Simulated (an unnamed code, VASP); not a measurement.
## GaWSe2N (an interface model) in VASP and in the unnamed code

File INCAR:

```
SYSTEM = GaWSe2N
ALGO = Normal
DIPOL = 0.5 0.5 0.516
EDIFF = 1E-7
ENCUT = 520
GGA = PS
IDIPOL = 3
ISIF = 2
ISMEAR = 0
LASPH = .TRUE.
LCHARG = .FALSE.
LDIPOL = .TRUE.
LREAL = .FALSE.
LWAVE = .FALSE.
NBANDS = 30
NELM = 100
PREC = Accurate
SIGMA = 0.04
```

File KPOINTS:

```
k-points
0
G
  12 12 1
  0 0 0
```

POSCAR

```
GaWSe2N
1.0
    3.2384901340      0.0000000000      0.0000000000
   -1.6192450670      2.8046147259      0.0000000000
    0.0000000000      0.0000000000     21.5600000000
Se W Ga N
2 1 1 1
Direct
    0.6666666667      0.3333333333      0.3460095306
    0.6666666667      0.3333333333      0.5025025657
    0.3333333333      0.6666666667      0.4242550068
    0.3333333333      0.6666666667      0.6542400182
    0.0000000000      0.0000000000      0.6546255316
```

Input for the unnamed code:

```yaml
crystal:
  lattice:
    - [3.238490134, 0.0, 0.0]
    - [-1.619245067, 2.8046147259, 0.0]
    - [0.0, 0.0, 21.56]
  atoms:
    - { symbol: Se, position: [0.6666666667, 0.3333333333, 0.3460095306] }
    - { symbol: W, position: [0.3333333333, 0.6666666667, 0.4242550068] }
    - { symbol: Se, position: [0.6666666667, 0.3333333333, 0.5025025657] }
    - { symbol: Ga, position: [0.3333333333, 0.6666666667, 0.6542400182] }
    - { symbol: "N", position: [0.0, 0.0, 0.6546255316] }
basis:
  ecutwfc: 420
kpoints:
  mp_grid: { grid: [12, 12, 1] }
hamiltonian:
  xc: pbesol
  pseudopotentials: { kind: paw, paw: { folder: soft_1 } }
scf:
  occupations: { method: gaussian, width: 0.04 }
  n_extra_bands: 7
  max_iter: 160
output:
  forces: true
  eigenvalues: true
  write_density: true
  write_potential: true
  elf: true
  volumetric_format: npy
efield:
  axis: 3
  dipole_correction: true
```

Alike in both runs: task single point; functional PBEsol; k mesh 12 × 12 × 1; occupations gaussian, width 0.04 eV; no spin polarisation.

|  | VASP | unnamed code |
| --- | --- | --- |
| version | VASP 6.6.1 | unnamed code |
| potentials or method | VASP PAW PBE potentials, release 64 (Se, W_sv, Ga_d, N) | scalar-relativistic, plane waves, PAW |
| plane-wave cutoff (eV) | 520 | 420 |
| valence electrons in the cell | 44 | 64 |

The unnamed code gave:

```
gap on the k mesh at the Fermi level (eV) : 1.61
least direct gap on the mesh (eV)         : 1.80
rms of the force components (eV/Å)        : 0.015
```

Question: Estimate VASP's values.

Answer: gap on the k mesh at the Fermi level (eV): 1.61; least direct gap on the mesh (eV): 1.80; rms of the force components (eV/Å): 0.017.

The two sets of potentials don't hold the same shells in valence. The unnamed code warned: «pseudo_functional_mismatch».

Caveats: the PAW data sets were made with another functional, which shifts forces and pressure a little (VASP); spin-orbit coupling is left out, which moves the levels of the heavy elements. As with any semilocal functional, this PBEsol gap is likely too small.

Time and hardware:

- unnamed code: 8.8 s of wall time on 2 threads of an Intel Xeon Platinum 8375C (Ice Lake), started by `dft run input.yaml --threads 2 --pin off --max-ram 5120MiB --backend cpu --events-out ev --progress --plain --runs-dir out`.

Each run was timed once on a host shared with other jobs, which can slow it. A run may also have computed things that aren't shown. The unnamed code was a development build.
